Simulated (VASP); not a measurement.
Computed with PBE GGA, VASP's PBE PAW potentials (set 64) (plane waves; VASP 6.6.1).

A VASP calculation is set up with these files.

KPOINTS:
```
Automatic mesh
0
Gamma
8 6 1
0 0 0
```

### INCAR
```
SYSTEM  =  HfC(110) slab
PREC  =  Normal; ENCUT  =  450; LREAL  =  F
LASPH  =  T
EDIFF  =  1E-6; NELM  =  100; NELMIN  =  4
ALGO  =  Normal; LMAXMIX  =  6
ISMEAR  =  1; SIGMA  =  0.1
GGA  =  PE
LWAVE  =  F; LCHARG  =  F; LORBIT  =  11
LVHAR  =  T
DIPOL  =  0.5 0.5 0.5
LDIPOL  =  T; IDIPOL  =  3
```

POSCAR:
```
HfC(110) slab
49.7637960
  0.0660343910   0.0000000000   0.0000000000
  0.0000000000   0.0933867446   0.0000000000
  0.0000000000   0.0000000000   0.4999999969
Hf C
6 6
Cartesian
  0.0000000000   0.0000000000   0.1705021276
  0.0330171955   0.0466933723   0.1995651131
  0.0000000000   0.0000000000   0.2345687471
  0.0330171955   0.0466933723   0.2654312499
  0.0000000000   0.0000000000   0.3004348838
  0.0330171955   0.0466933723   0.3294978693
  0.0330171955   0.0000000000   0.1990620053
  0.0000000000   0.0466933723   0.1690729253
  0.0330171955   0.0000000000   0.2659007807
  0.0000000000   0.0466933723   0.2340992162
  0.0330171955   0.0000000000   0.3309270717
  0.0000000000   0.0466933723   0.3009379916
```

POTCAR, in this order: Hf_pv C (PBE.64 set). Program: vasp_std. Read from the step before: WAVECAR.

### Question
What will the output report for the number of irreducible k-points (NKPTS), largest plane-wave count, number of space-group operations, FFT grid (NGX, NGY, NGZ)?

### Answer

```yaml
number of irreducible k-points (NKPTS): 20
largest_plane_wave_count: 8308
number_of_space_group_operations: 8
FFT grid (NGX, NGY, NGZ): 18 × 24 × 140
```

The cell is a thin slab with vacuum, built from HfC (rock salt): (110) face.
